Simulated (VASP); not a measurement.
Given:

```xyz
14
Lattice="0.0000 4.1949 4.1949 4.1949 0.0000 4.1949 4.1949 4.1949 0.0000" Properties=species:S:1:pos:R:3 pbc="T T T"
Ge     5.2436     5.2436     5.2436
Ge     5.2436     3.1462     3.1462
Ge     3.1462     3.1462     5.2436
Ge     3.1462     5.2436     3.1462
Ge     0.0000     0.0000     0.0000
Ge     2.0974     2.0974     2.0974
N      5.1752     3.2146     5.1752
N      7.2726     7.2726     7.2726
N      3.2146     5.1752     5.1752
N      5.3121     5.3121     7.2726
N      5.1752     5.1752     3.2146
N      7.2726     5.3121     5.3121
N      3.2146     3.2146     3.2146
N      5.3121     7.2726     5.3121
```

Calculation: revPBE GGA, VASP's PBE PAW potentials (set 64) (plane waves; VASP). Run with LREAL = Auto, 400 eV cut-off, 4×4×4 Γ-centred mesh, Gaussian smearing of 0.020 eV, potentials Ge_d N.

At this cut-off the stress carries a Pulay error, which pulls relaxed volumes low.

### Question
Give the stress tensor in GPa (positive for a compressed cell).

### Answer

```
-7.24   0.00   0.00
 0.00  -7.24   0.00
 0.00   0.00  -7.24
```
The pressure is its mean diagonal, -7.24 GPa.

The structure comes from a computed database's Ge3N4 entry; how it stands against other phases isn't given here. The cell was not relaxed at this level.
